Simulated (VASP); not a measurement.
Method: LDA (Ceperley-Alder, Perdew-Zunger), VASP's LDA PAW potentials (set 64) (plane waves; VASP).

VASP ran on this input.

### POSCAR
```
Pb
4.8877840
  0.0000000000   0.4999999679   0.4999999679
  0.4999999679   0.0000000000   0.4999999679
  0.4999999679   0.4999999679   0.0000000000
Pb
1
Cartesian
  0.0000000000   0.0000000000   0.0000000000
```

INCAR:
```
SYSTEM = Pb
PREC = Accurate; ENCUT = 520; LREAL = .FALSE.
LASPH = .TRUE.; ICHARG = 11
EDIFF = 1E-7; NELM = 100; ALGO = Normal
LMAXMIX = 4
ISMEAR = 0; SIGMA = 0.05
LWAVE = .FALSE.; LCHARG = .FALSE.; LORBIT = 11
```

**KPOINTS**
```
k-points along high-symmetry lines
15
Line-mode
Reciprocal
  0.000000   0.000000   0.000000 ! GAMMA
  0.500000   0.000000   0.500000 ! X

  0.500000   0.000000   0.500000 ! X
  0.625000   0.250000   0.625000 ! U

  0.375000   0.375000   0.750000 ! K
  0.000000   0.000000   0.000000 ! GAMMA

  0.000000   0.000000   0.000000 ! GAMMA
  0.500000   0.500000   0.500000 ! L

  0.500000   0.500000   0.500000 ! L
  0.500000   0.250000   0.750000 ! W

  0.500000   0.250000   0.750000 ! W
  0.500000   0.000000   0.500000 ! X
```

POTCAR, in this order: Pb_d (LDA.64 set). Program: vasp_std. Read from the step before: CHGCAR.

The resulting files:

**OSZICAR**
```
       N       E                     dE             d eps       ncg     rms          rms(c)
DAV:   1     0.102810976988E+03    0.10281E+03   -0.74305E+03  1986   0.150E+03
DAV:   2     0.595260606942E-01   -0.10275E+03   -0.10079E+03  2037   0.329E+02
DAV:   3    -0.455776113589E+01   -0.46173E+01   -0.45863E+01  2352   0.814E+01
DAV:   4    -0.465707159151E+01   -0.99310E-01   -0.99248E-01  2387   0.127E+01
DAV:   5    -0.466134355757E+01   -0.42720E-02   -0.42718E-02  2477   0.240E+00
DAV:   6    -0.466153388444E+01   -0.19033E-03   -0.19033E-03  2636   0.400E-01
DAV:   7    -0.466153781742E+01   -0.39330E-05   -0.39326E-05  2552   0.485E-02
DAV:   8    -0.466153788577E+01   -0.68351E-07   -0.67257E-07  1913   0.582E-03
   1 F= -.46615379E+01 E0= -.46607740E+01  d E =-.152785E-02
```

File OUTCAR:
```
 val. band max:        7.7107350905   @ k =   0.5000   0.2321   0.7321

 cond. band min:       7.7488303155   @ k =   0.5000   0.1429   0.6429



 k-point     1 :       0.0000    0.0000    0.0000
  band No.  band energies     occupation
      1      -9.5929      2.00000
      2      -9.5929      2.00000
      3      -9.5929      2.00000
      4      -9.4327      2.00000
      5      -9.4327      2.00000
      6      -4.5851      2.00000
      7      15.0960      0.00000
      8      15.0960      0.00000
      9      15.0960      0.00000
     10      17.2909      0.00000
     11      19.3998      0.00000

 k-point     2 :       0.0357    0.0000    0.0357
  band No.  band energies     occupation
      1      -9.5953      2.00000
      2      -9.5889      2.00000
      3      -9.5889      2.00000
      4      -9.4352      2.00000
      5      -9.4310      2.00000
      6      -4.5511      2.00000
      7      14.8612      0.00000
      8      14.9329      0.00000
      9      14.9329      0.00000
     10      17.1754      0.00000
     11      19.6697      0.00000

 k-point     3 :       0.0714    0.0000    0.0714
  band No.  band energies     occupation
      1      -9.6023      2.00000
      2      -9.5768      2.00000
      3      -9.5768      2.00000
      4      -9.4425      2.00000
      5      -9.4259      2.00000
      6      -4.4490      2.00000
      7      14.2807      0.00000
      8      14.5074      0.00000
      9      14.5074      0.00000
     10      16.8904      0.00000
     11      20.1444      0.00000

 k-point     4 :       0.1071    0.0000    0.1071
  band No.  band energies     occupation
      1      -9.6136      2.00000
      2      -9.5572      2.00000
      3      -9.5572      2.00000
      4      -9.4547      2.00000
      5      -9.4177      2.00000
      6      -4.2787      2.00000
      7      13.5311      0.00000
      8      13.9367      0.00000
      9      13.9367      0.00000
     10      16.5340      0.00000
...
```

The density is held fixed in this step, so its total energy and stress have no physical meaning. Unless said otherwise, spin-orbit coupling is left out, though it shifts the bands of the heavy elements here.

The crystal is Pb in the fcc structure. It was relaxed first. It is a metal: the "val. band max" and "cond. band min" above are only the sampled levels next to the Fermi level, and the space between them is no band gap. The Fermi level and occupations here come from the k-points of the path, not from a mesh over the whole zone.
